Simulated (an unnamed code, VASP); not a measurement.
## Cross-check of TiO2 between VASP and the unnamed code

One calculation is typed for both programs; each brings its own data sets. How far apart do they land? The cell is taken from a series of runs on this material, whose earlier steps may have relaxed, scaled, displaced or heated it; both programs get it as it stands.

Method: plane waves, with VASP 6.6.1 beside it; PBE, in the unnamed code.

**1. Starting point**

The cell holds 3 atoms: 1 Ti and 2 O. Cell: a = 2.910 Å, b = 2.910 Å, c = 28.700 Å, α = 90.0°, β = 90.0°, γ = 120.0°. Vacuum lies along c.

As a file:

```
Ti O
1.0
     2.91047    0.00000    0.00000
    -1.45523    2.52054    0.00000
     0.00000    0.00000   28.70000
Ti O
1 2
Direct
  0.33333 0.66667 0.34843
  0.66667 0.33333 0.38756
  0.66667 0.33333 0.30931
```

**2. VASP: zone-centre phonons, PBE, pair 1**

Second derivatives magnify differences that forces hide, and they need a tight electronic threshold.

Lines of VASP's logs that name or quote its potential files are left out.

Contents of INCAR:

```
SYSTEM = TiO2
PREC = Accurate
ENCUT = 600
EDIFF = 1E-08
NELM = 120
ISMEAR = 0
SIGMA = 0.01
LREAL = .FALSE.
ALGO = Normal
GGA = PE
NBANDS = 18
LASPH = .TRUE.
LORBIT = 11
LWAVE = .FALSE.
LCHARG = .FALSE.
ISIF = 2
IBRION = 8
GGA_COMPAT = .FALSE.
EFERMI = MIDGAP
NELMDL = -8
KPAR = 2
```

Contents of POSCAR:

```
TiO2
1.0
    2.9104668653      0.0000000000      0.0000000000
   -1.4552334326      2.5205382422      0.0000000000
    0.0000000000      0.0000000000     28.7000000000
Ti O
1 2
Direct
    0.3333333333      0.6666666667      0.3484320557
    0.6666666666      0.3333333334      0.3875563117
    0.6666666666      0.3333333334      0.3093077998
```

Contents of KPOINTS:

```
Automatic mesh
0
Gamma
12 12 1
0 0 0
```

Potentials, in the order of the species: Ti_sv and O (PBE family, release 64).

The run is started by

```console
mpirun -np 2 vasp_std
```

Numbers of over 12 decimals in the logs are rounded to 6 here.

Log:

```text
[banner, memory and clock lines left out]
running    2 mpi-ranks, on    1 nodes
 distrk:  each k-point on    1 cores,    2 groups
 distr:  one band on    1 cores,    1 groups

 POSCAR found type information on POSCAR TiO
 POSCAR found :  2 types and       3 ions
 LDA part: xc-table for (Slater+PW92), standard interpolation
 POSCAR, INCAR and KPOINTS ok, starting setup
 FFT: planning ... GRIDC
 FFT: planning ... GRID_SOFT
 FFT: planning ... GRID
 WAVECAR not read
 entering main loop
       N       E                     dE             d eps       ncg     rms          rms(c)
DAV:   1     0.240660219506E+03    0.24066E+03   -0.12351E+04   836   0.118E+03
DAV:   2     0.372853819595E+01   -0.23693E+03   -0.22808E+03   954   0.303E+02
DAV:   3    -0.319798783632E+02   -0.35708E+02   -0.35576E+02  1048   0.123E+02
DAV:   4    -0.334292514590E+02   -0.14494E+01   -0.14471E+01  1002   0.238E+01
DAV:   5    -0.335142677717E+02   -0.85016E-01   -0.84970E-01  1008   0.424E+00
DAV:   6    -0.335160753487E+02   -0.18076E-02   -0.18075E-02   942   0.640E-01
DAV:   7    -0.335161183392E+02   -0.42991E-04   -0.42990E-04  1046   0.955E-02
DAV:   8    -0.335161188589E+02   -0.51967E-06   -0.51966E-06   934   0.104E-02    0.208E+01
DAV:   9    -0.275888719150E+02    0.59272E+01   -0.67455E+01   846   0.795E+01    0.193E+01
DAV:  10    -0.265686208807E+02    0.10203E+01   -0.50613E+01   824   0.589E+01    0.973E+00
DAV:  11    -0.251987122918E+02    0.13699E+01   -0.32658E+00   776   0.210E+01    0.280E+00
DAV:  12    -0.251342367567E+02    0.64476E-01   -0.61099E-01  1006   0.636E+00    0.145E+00
DAV:  13    -0.251446384537E+02   -0.10402E-01   -0.71656E-02   798   0.248E+00    0.707E-01
DAV:  14    -0.251370214523E+02    0.76170E-02   -0.16852E-02   848   0.132E+00    0.347E-01
[...]
DAV:  24    -0.251358056848E+02   -0.10331E-04   -0.12976E-06   802   0.951E-03    0.479E-04
DAV:  25    -0.251358091488E+02   -0.34641E-05   -0.24032E-07   918   0.258E-03    0.145E-03
DAV:  26    -0.251358105465E+02   -0.13977E-05   -0.29954E-07  1008   0.453E-03    0.511E-04
DAV:  27    -0.251358112500E+02   -0.70353E-06   -0.12327E-08   670   0.691E-04    0.470E-04
DAV:  28    -0.251358116284E+02   -0.37835E-06   -0.10195E-08   638   0.571E-04    0.172E-04
DAV:  29    -0.251358116953E+02   -0.66927E-07   -0.20514E-09   502   0.307E-04    0.864E-05
DAV:  30    -0.251358117196E+02   -0.24276E-07   -0.77963E-10   444   0.319E-04    0.473E-05
DAV:  31    -0.251358117281E+02   -0.85329E-08   -0.44592E-11   422   0.155E-04
   1 F= -.25135812E+02 E0= -.25135812E+02  d E =0.000000E+00
 Linear response reoptimize wavefunctions to high precision
DAV:   1    -0.251358117326E+02   -0.44779E-08    0.15859E-10   458   0.568E-05
DAV:   2    -0.251358117326E+02    0.34561E-10    0.21186E-10   436   0.228E-05
 Linear response DOF=           4
 Linear response progress:
  Degree of freedom:   1/  4
       N       E                     dE             d eps       ncg     rms          rms(c)
RMM:   1    -0.689983233447E+00   -0.68998E+00    0.85407E+00  2750   0.125E+02
RMM:   2    -0.666129144110E+00    0.23854E-01   -0.14485E-01  4370   0.349E+00    0.275E-01
RMM:   3    -0.663203795929E+00    0.29253E-02   -0.23584E-02  5055   0.928E-01    0.150E-01
RMM:   4    -0.662299393619E+00    0.90440E-03   -0.14011E-02  5408   0.477E-01    0.277E-02
RMM:   5    -0.663174803057E+00   -0.87541E-03   -0.25053E-03  5809   0.184E-01    0.242E-02
RMM:   6    -0.664064055563E+00   -0.88925E-03   -0.26114E-04  5404   0.709E-02    0.946E-03
RMM:   7    -0.664387440820E+00   -0.32339E-03   -0.77045E-05  5670   0.375E-02    0.253E-03
RMM:   8    -0.664332253580E+00    0.55187E-04   -0.50131E-05  6128   0.170E-02    0.938E-04
RMM:   9    -0.664281032070E+00    0.51222E-04   -0.27900E-06  5840   0.935E-03    0.204E-03
RMM:  10    -0.664334216084E+00   -0.53184E-04   -0.12390E-05  5548   0.559E-03    0.757E-04
RMM:  11    -0.664359519365E+00   -0.25303E-04   -0.10626E-05  5887   0.344E-03    0.107E-04
RMM:  12    -0.664369864482E+00   -0.10345E-04   -0.83705E-06  6118   0.213E-03    0.171E-04
RMM:  13    -0.664364005234E+00    0.58592E-05   -0.71849E-06  5839   0.142E-03    0.406E-05
RMM:  14    -0.664365287154E+00   -0.12819E-05   -0.63419E-06  6128   0.981E-04    0.272E-05
[...]
RMM:  33    -0.664366015207E+00    0.44128E-08   -0.29155E-07  3857   0.462E-05    0.611E-07
RMM:  34    -0.664366013006E+00    0.22011E-08   -0.24918E-07  3573   0.409E-05    0.775E-07
RMM:  35    -0.664366011419E+00    0.15872E-08   -0.21683E-07  4841   0.371E-05    0.226E-06
RMM:  36    -0.664366009335E+00    0.20845E-08   -0.18686E-07  3418   0.323E-05    0.247E-06
RMM:  37    -0.664366009301E+00    0.33870E-10   -0.16142E-07  3406   0.288E-05    0.292E-06
RMM:  38    -0.664366004141E+00    0.51594E-08   -0.13367E-07  3436   0.257E-05    0.296E-06
RMM:  39    -0.664365996797E+00    0.73441E-08   -0.11591E-07  3422   0.230E-05    0.322E-06
RMM:  40    -0.664365996115E+00    0.68220E-09   -0.94203E-08  3426   0.207E-05    0.365E-06
 first order change of Fermi-energy  -0.82216E-04
 force on displaced ion       1 direction 1 : -10.995   0.015   0.000
 Linear response progress:
  Degree of freedom:   2/  4
       N       E                     dE             d eps       ncg     rms          rms(c)
[...]
RMM:   3    -0.988494325850E+00    0.48601E-02   -0.25073E-02  1179   0.895E-01    0.222E-01
RMM:   4    -0.988638962020E+00   -0.14464E-03   -0.19856E-02  1182   0.606E-01    0.116E-01
RMM:   5    -0.988228996882E+00    0.40997E-03   -0.39339E-03  1270   0.252E-01    0.388E-02
RMM:   6    -0.989334726619E+00   -0.11057E-02   -0.20042E-04  1290   0.939E-02    0.131E-02
RMM:   7    -0.989715489489E+00   -0.38076E-03   -0.11716E-04  1335   0.445E-02    0.412E-03
RMM:   8    -0.989675740141E+00    0.39749E-04   -0.10535E-05  1363   0.227E-02    0.250E-03
RMM:   9    -0.989681970486E+00   -0.62303E-05   -0.13639E-05  1386   0.117E-02    0.211E-03
RMM:  10    -0.989701418239E+00   -0.19448E-04   -0.11745E-05  1365   0.846E-03    0.855E-04
RMM:  11    -0.989713853553E+00   -0.12435E-04    0.27442E-06  1305   0.533E-03    0.668E-04
RMM:  12    -0.989709084261E+00    0.47693E-05    0.36296E-06  1365   0.314E-03    0.429E-04
RMM:  13    -0.989709210293E+00   -0.12603E-06    0.48510E-06  1447   0.195E-03    0.186E-04
RMM:  14    -0.989712499681E+00   -0.32894E-05   -0.13050E-06  1420   0.129E-03    0.112E-04
RMM:  15    -0.989713623141E+00   -0.11235E-05    0.36209E-06  1438   0.669E-04    0.655E-05
RMM:  16    -0.989712683089E+00    0.94005E-06    0.23886E-06  1343   0.468E-04    0.247E-05
RMM:  17    -0.989712088301E+00    0.59479E-06    0.15263E-06  1442   0.290E-04    0.234E-05
RMM:  18    -0.989712629549E+00   -0.54125E-06    0.11910E-06  1371   0.214E-04    0.725E-06
RMM:  19    -0.989712912044E+00   -0.28250E-06   -0.32583E-07  1445   0.116E-04    0.421E-06
RMM:  20    -0.989712923600E+00   -0.11556E-07    0.63930E-07  1421   0.780E-05    0.263E-06
RMM:  21    -0.989712835272E+00    0.88329E-07   -0.18140E-07  1441   0.484E-05    0.174E-06
RMM:  22    -0.989712870272E+00   -0.35001E-07    0.64664E-08  1498   0.280E-05    0.462E-07
RMM:  23    -0.989712872114E+00   -0.18414E-08    0.36466E-08  1431   0.171E-05    0.263E-07
 first order change of Fermi-energy  -0.95889E-03
 force on displaced ion       1 direction 3 :  -0.000   0.000 -23.976
 Linear response progress:
  Degree of freedom:   3/  4
       N       E                     dE             d eps       ncg     rms          rms(c)
RMM:   1    -0.366407833034E+00   -0.36641E+00    0.16283E-01  5986   0.381E+00
RMM:   2    -0.353796482471E+00    0.12611E-01   -0.13618E-02  4965   0.933E-01    0.192E-01
RMM:   3    -0.355708664320E+00   -0.19122E-02   -0.32792E-03  5916   0.315E-01    0.103E-01
RMM:   4    -0.357660898827E+00   -0.19522E-02   -0.87440E-04  5743   0.191E-01    0.248E-02
RMM:   5    -0.357937217387E+00   -0.27632E-03   -0.38395E-04  6563   0.861E-02    0.622E-03
RMM:   6    -0.357930988714E+00    0.62287E-05   -0.71993E-05  6625   0.382E-02    0.429E-03
RMM:   7    -0.357921929780E+00    0.90589E-05   -0.18136E-05  6671   0.191E-02    0.325E-03
RMM:   8    -0.357913964919E+00    0.79649E-05   -0.14728E-05  6499   0.110E-02    0.842E-04
RMM:   9    -0.357919412498E+00   -0.54476E-05   -0.62922E-06  6700   0.598E-03    0.277E-04
RMM:  10    -0.357922117843E+00   -0.27053E-05   -0.19559E-06  6789   0.330E-03    0.826E-05
RMM:  11    -0.357922198554E+00   -0.80711E-07   -0.12283E-06  6795   0.185E-03    0.493E-05
RMM:  12    -0.357921939970E+00    0.25858E-06   -0.99552E-07  6754   0.107E-03    0.415E-05
RMM:  13    -0.357921654792E+00    0.28518E-06   -0.61485E-07  6802   0.617E-04    0.192E-05
RMM:  14    -0.357921674567E+00   -0.19776E-07   -0.22392E-07  6912   0.365E-04    0.147E-05
RMM:  15    -0.357921638012E+00    0.36555E-07   -0.20095E-07  6771   0.210E-04    0.940E-06
RMM:  16    -0.357921586894E+00    0.51118E-07   -0.70773E-08  6700   0.127E-04    0.398E-06
RMM:  17    -0.357921573954E+00    0.12939E-07   -0.71418E-08  6659   0.739E-05    0.410E-06
RMM:  18    -0.357921573940E+00    0.14827E-10   -0.17887E-08  6652   0.434E-05    0.427E-06
 first order change of Fermi-energy  -0.95201E-04
 force on displaced ion       2 direction 1 :   0.227   0.010   0.003
 Linear response progress:
  Degree of freedom:   4/  4
       N       E                     dE             d eps       ncg     rms          rms(c)
RMM:   1    -0.423646424833E+00   -0.42365E+00    0.12185E-01  1464   0.380E+00
RMM:   2    -0.406461074985E+00    0.17185E-01   -0.15522E-02  1316   0.907E-01    0.272E-01
RMM:   3    -0.407409774780E+00   -0.94870E-03   -0.21862E-03  1328   0.296E-01    0.159E-01
RMM:   4    -0.408144760440E+00   -0.73499E-03   -0.14544E-03  1282   0.269E-01    0.142E-01
RMM:   5    -0.408599505378E+00   -0.45474E-03   -0.54373E-04  1323   0.163E-01    0.217E-02
RMM:   6    -0.408430783862E+00    0.16872E-03   -0.18493E-04  1499   0.746E-02    0.972E-03
RMM:   7    -0.408427084624E+00    0.36992E-05   -0.47400E-05  1635   0.329E-02    0.109E-02
RMM:   8    -0.408437749434E+00   -0.10665E-04   -0.76359E-06  1589   0.149E-02    0.138E-02
RMM:   9    -0.408379091740E+00    0.58658E-04   -0.39894E-06  1415   0.185E-02    0.431E-03
RMM:  10    -0.408342752823E+00    0.36339E-04    0.23940E-06  1464   0.129E-02    0.742E-03
RMM:  11    -0.408341019743E+00    0.17331E-05   -0.51117E-07  1470   0.457E-03    0.731E-03
RMM:  12    -0.408340598372E+00    0.42137E-06   -0.84653E-07  1456   0.744E-03    0.271E-03
RMM:  13    -0.408335388643E+00    0.52097E-05    0.31044E-06  1509   0.575E-03    0.269E-03
RMM:  14    -0.408325137139E+00    0.10252E-04    0.15525E-06  1435   0.297E-03    0.187E-03
RMM:  15    -0.408320965753E+00    0.41714E-05    0.16363E-06  1505   0.238E-03    0.401E-04
RMM:  16    -0.408318576030E+00    0.23897E-05   -0.60346E-07  1506   0.122E-03    0.206E-04
RMM:  17    -0.408318085082E+00    0.49095E-06   -0.91286E-07  1527   0.707E-04    0.130E-04
RMM:  18    -0.408317453582E+00    0.63150E-06    0.18255E-06  1591   0.400E-04    0.713E-05
RMM:  19    -0.408317048098E+00    0.40548E-06    0.82545E-07  1538   0.306E-04    0.831E-05
RMM:  20    -0.408316835561E+00    0.21254E-06    0.17834E-07  1498   0.182E-04    0.200E-05
RMM:  21    -0.408316805603E+00    0.29959E-07   -0.15308E-07  1570   0.123E-04    0.321E-05
RMM:  22    -0.408316775017E+00    0.30586E-07    0.12584E-07  1541   0.745E-05    0.122E-05
RMM:  23    -0.408316748169E+00    0.26848E-07   -0.96473E-08  1605   0.465E-05    0.178E-06
RMM:  24    -0.408316742009E+00    0.61606E-08   -0.11486E-08  1524   0.281E-05    0.165E-06
 first order change of Fermi-energy  -0.21231E+01
 force on displaced ion       2 direction 3 :   0.000   0.000 -21.058
 Linear response finished
```

Parts of OUTCAR (step 2):

```text
ion  position               nearest neighbor table
   1  0.333  0.667  0.348-   3 2.02   3 2.02   3 2.02   2 2.02   2 2.02   2 2.02
   2  0.667  0.333  0.388-   1 2.02   1 2.02   1 2.02
   3  0.667  0.333  0.309-   1 2.02   1 2.02   1 2.02

  LATTYP: Found a hexagonal cell.
 ALAT       =     2.9104668653
 C/A-ratio  =     9.8609609139

 Subroutine GETGRP returns: Found 12 space group operations
 (whereof  6 operations were pure point group operations)

The static configuration has the point symmetry C_3v.
 The point group associated with its full space group is D_3h.

 Found     19 irreducible k-points:

   k-points           NKPTS =     19   k-points in BZ     NKDIM =     19   number of bands    NBANDS=     18

   dimension x,y,z NGX =    24 NGY =   24 NGZ =  240
   dimension x,y,z NGXF=    48 NGYF=   48 NGZF=  480

   ENCUT  =  600.0 eV  44.10 Ry    6.64 a.u.   5.81  5.81 57.32*2*pi/ulx,y,z

   NELECT =      24.0000    total number of electrons

 k-points in reciprocal lattice and weights: Automatic mesh
   0.00000000  0.00000000  0.00000000       0.007
   0.08333333  0.00000000  0.00000000       0.042
   0.16666667  0.00000000  0.00000000       0.042
   0.25000000  0.00000000  0.00000000       0.042
   0.33333333  0.00000000  0.00000000       0.042
   0.41666667  0.00000000  0.00000000       0.042
   0.50000000  0.00000000  0.00000000       0.021
   0.08333333  0.08333333  0.00000000       0.042
   0.16666667  0.08333333  0.00000000       0.083
[...]
0.33333333  0.25000000  0.00000000       0.083
   0.33333333  0.33333333  0.00000000       0.014

 average (electrostatic) potential at core
       1 -87.4652       2 -80.6122       3 -80.6122

  Total       -0.9524147     -0.9524147      0.0658727     -0.0000000      0.0000000      0.0000000
  in kB       -7.2476773     -7.2476773      0.5012774     -0.0000000      0.0000000      0.0000000
  external PRESSURE =      -4.6646924 kB  Pullay stress =       0.0000000 kB

  energy-cutoff  :      600.00
  volume of cell :      210.54
      direct lattice vectors                 reciprocal lattice vectors
     2.910466865  0.000000000  0.000000000     0.343587488  0.198370329  0.000000000
    -1.455233433  2.520538242  0.000000000     0.000000000  0.396740658  0.000000000
     0.000000000  0.000000000 28.700000000     0.000000000  0.000000000  0.034843206

 POSITION                                       TOTAL-FORCE (eV/Angst)
 -----------------------------------------------------------------------------------
     -0.00000      1.68036     10.00000        -0.000000      0.000000      0.000000
      1.45523      0.84018     11.12287         0.000000     -0.000000      0.065427
      1.45523      0.84018      8.87713         0.000000     -0.000000     -0.065427
 -----------------------------------------------------------------------------------
    total drift:                                0.000001     -0.000001      0.000040

 Eigenvectors and eigenvalues of the dynamical matrix
 ----------------------------------------------------

   1 f  =   21.450740 THz   134.778975 2PiTHz  715.519670 cm-1    88.713093 meV
             X         Y         Z           dx          dy          dz
     -0.000000  1.680359 10.000000    -0.000000    0.000000    0.000000
      1.455233  0.840179 11.122866     0.000000   -0.000000   -0.707107
      1.455233  0.840179  8.877134     0.000000   -0.000000    0.707107

   2 f  =   17.480690 THz   109.834412 2PiTHz  583.093040 cm-1    72.294291 meV
             X         Y         Z           dx          dy          dz
     -0.000000  1.680359 10.000000    -0.000000    0.000000    0.632851
      1.455233  0.840179 11.122866     0.000000   -0.000000   -0.547494
      1.455233  0.840179  8.877134     0.000000   -0.000000   -0.547494

   3 f  =   11.828729 THz    74.322094 2PiTHz  394.563916 cm-1    48.919669 meV
             X         Y         Z           dx          dy          dz
     -0.000000  1.680359 10.000000     0.532314    0.343174   -0.000000
      1.455233  0.840179 11.122866    -0.459917   -0.296501    0.000000
      1.455233  0.840179  8.877134    -0.459917   -0.296501    0.000000

   4 f  =   11.828729 THz    74.322094 2PiTHz  394.563916 cm-1    48.919669 meV
             X         Y         Z           dx          dy          dz
     -0.000000  1.680359 10.000000    -0.343174    0.532314    0.000000
      1.455233  0.840179 11.122866     0.296501   -0.459917    0.000000
      1.455233  0.840179  8.877134     0.296501   -0.459917    0.000000

   5 f/i=    0.001789 THz     0.011241 2PiTHz    0.059676 cm-1     0.007399 meV
             X         Y         Z           dx          dy          dz
     -0.000000  1.680359 10.000000    -0.000000    0.000000   -0.774273
      1.455233  0.840179 11.122866    -0.000000    0.000000   -0.447493
      1.455233  0.840179  8.877134    -0.000000    0.000000   -0.447493

   6 f/i=    0.006351 THz     0.039907 2PiTHz    0.211858 cm-1     0.026267 meV
             X         Y         Z           dx          dy          dz
     -0.000000  1.680359 10.000000    -0.576935   -0.515770   -0.000000
      1.455233  0.840179 11.122866    -0.333876   -0.298480   -0.000000
      1.455233  0.840179  8.877134    -0.333876   -0.298480   -0.000000

   7 f/i=    0.006351 THz     0.039907 2PiTHz    0.211858 cm-1     0.026267 meV
             X         Y         Z           dx          dy          dz
     -0.000000  1.680359 10.000000    -0.515770    0.576935    0.000000
      1.455233  0.840179 11.122866    -0.298480    0.333876    0.000000
      1.455233  0.840179  8.877134    -0.298480    0.333876    0.000000

   8 f/i=    9.524349 THz    59.843253 2PiTHz  317.698102 cm-1    39.389527 meV
             X         Y         Z           dx          dy          dz
     -0.000000  1.680359 10.000000     0.000000   -0.000000   -0.000000
      1.455233  0.840179 11.122866    -0.383138    0.594311   -0.000000
      1.455233  0.840179  8.877134     0.383138   -0.594311   -0.000000

   9 f/i=    9.524349 THz    59.843253 2PiTHz  317.698102 cm-1    39.389527 meV
             X         Y         Z           dx          dy          dz
     -0.000000  1.680359 10.000000     0.000000    0.000000   -0.000000
      1.455233  0.840179 11.122866     0.594311    0.383138    0.000000
      1.455233  0.840179  8.877134    -0.594311   -0.383138   -0.000000

 ELASTIC MODULI CONTR FROM IONIC RELAXATION (kBar)
 Direction    XX          YY          ZZ          XY          YZ          ZX
 --------------------------------------------------------------------------------
 XX         -14.4866    -14.0192    -90.5151     -0.0000     -0.0000     -0.0000
 YY         -14.0192    -14.4866    -90.5151     -0.0000     -0.0000     -0.0000
 ZZ         -90.5151    -90.5151   -574.8300     -0.0000     -0.0000     -0.0000
 XY          -0.0000     -0.0000     -0.0000     -0.2337      0.0000     -0.0000
 YZ          -0.0000      0.0000     -0.0000      0.0000      0.0000      0.0000
 ZX          -0.0000     -0.0000     -0.0000     -0.0000      0.0000     -0.0000
 --------------------------------------------------------------------------------
```

This run has no spin polarisation, so a moment on Ti, if there is one, isn't seen.

(Part 1 of 3 ends here.)

[Lines on the potential files, build, host, timing and source positions are cut from VASP's logs without a mark.]

[Logs are printed without paths, hosts, clocks, repeated set-up lines and the standing remarks that a program may print on its own settings, such as how far it seeks lower states.]

[Hosts, paths, dates, database ids (printed as entryN), source tags and the programs' standing remarks are cut or masked in the printed files.]

[VASP runs that did not converge can be left out without a line of their own.]
